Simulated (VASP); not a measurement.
Runs of VASP 6.6.1 on OsF. It takes space group P6_3/mmc (No. 194, hexagonal). Conventional cell: a = 3.121 Å, b = 3.121 Å, c = 5.142 Å, α = 90.00°, β = 90.00°, γ = 120.00°. Around Os (site symmetry -6m2) lie 6 F at 2.21 Å. F (site symmetry -3m) has 6 Os at 2.21 Å as nearest neighbours. The cell was built by a generator and needn't be a form met in nature.

```csv
task,spin,cell,k mesh,cutoff (eV),mesh quality,gap on the mesh (eV),pressure (GPa),moment (μB)
single point,"collinear, typed start","P6_3/mmc, 10.84 Å³/atom",6 × 6 × 4,520,coarse,none,50.3,0.18
single point,"collinear, typed start","P6_3/mmc, 12.25 Å³/atom",6 × 6 × 4,520,coarse,none,-0.1,0.00
relaxation of cell and atoms,off,relaxed,15 × 15 × 12,600,not flagged,none,0.0,-
single point,off,"P6_3/mmc, 12.28 Å³/atom",15 × 15 × 12,520,not flagged,none,(a),-
```

Alike in all rows: level PBE; potentials or basis VASP PAW PBE potentials, release 64 (Os, F); smearing gaussian 0.1 eV.

Question: Fill in the values left out.

Answer: (a) -0.2.

Caveats: some runs use coarse meshes; the pressure on the cell as given is tens of GPa (some runs).

A k mesh can miss the band edges, and the runs leave out spin-orbit coupling on Os.

A gap of «none» marks a metal or a gap under the smearing width.

Wall time of the runs with 4 atoms in the input: PBE single point (3 runs), 27 to 90 s each; PBE cell relaxation, 3.4 min. They ran on one MPI rank of Intel Xeon 6975P-C (Granite Rapids). Launch command: `mpirun -np 1 vasp_std > vasp.out`. The times give a sense of scale, and aren't a controlled comparison. The hosts were shared with other jobs, which can slow a run.
